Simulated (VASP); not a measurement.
Input:

```yaml
crystal:
  lattice:
    - [3.43479, -4.35977, 0.00000]
    - [3.43479, 4.35977, 0.00000]
    - [0.00000, 0.00000, 3.28905]
  atoms:
    - { symbol: Fe, position: [0.50000, 0.50000, 0.50000] }
    - { symbol: Cl, position: [0.74510, 0.25490, 0.50000] }
    - { symbol: Cl, position: [0.25490, 0.74510, 0.50000] }
    - { symbol: Cl, position: [0.28129, 0.28129, 0.00000] }
    - { symbol: Cl, position: [0.71871, 0.71871, 0.00000] }
```

The numbers are results of LDA (Ceperley-Alder, Perdew-Zunger), VASP's LDA PAW potentials (set 64) (plane waves; VASP 6.6.1), not measurements. Numerical set-up: 400 eV cut-off, 7×7×10 Γ-centred mesh, tetrahedra with Blöchl corrections, potentials Fe Cl.

The cores are frozen, which limits the accuracy of field gradients. The run has a spin-polarised start. The starting moment on Fe was a low 1.4 μB (high-spin Fe(IV) would have about 4 μB). Other spin orders and a high-spin start were not tried in this run, and the field gradients depend on the spin state.

### Question
Give the principal components of the electric field gradient (V/Å²) and the asymmetry η at each nucleus.

### Answer

| atom | Vxx | Vyy | Vzz | η |
|---|---|---|---|---|
| Fe1 | -26.9 | -7.2 | 34.1 | 0.58 |
| Cl2 | -84.6 | -69.2 | 153.8 | 0.10 |
| Cl3 | -84.6 | -69.2 | 153.8 | 0.10 |
| Cl4 | 130.6 | 75.6 | -206.2 | 0.27 |
| Cl5 | 130.6 | 75.6 | -206.2 | 0.27 |

The structure comes from a computed database's FeCl4 entry (Cmmm); how it stands against other phases isn't given here. It was relaxed first, which changed the volume by -20 %.
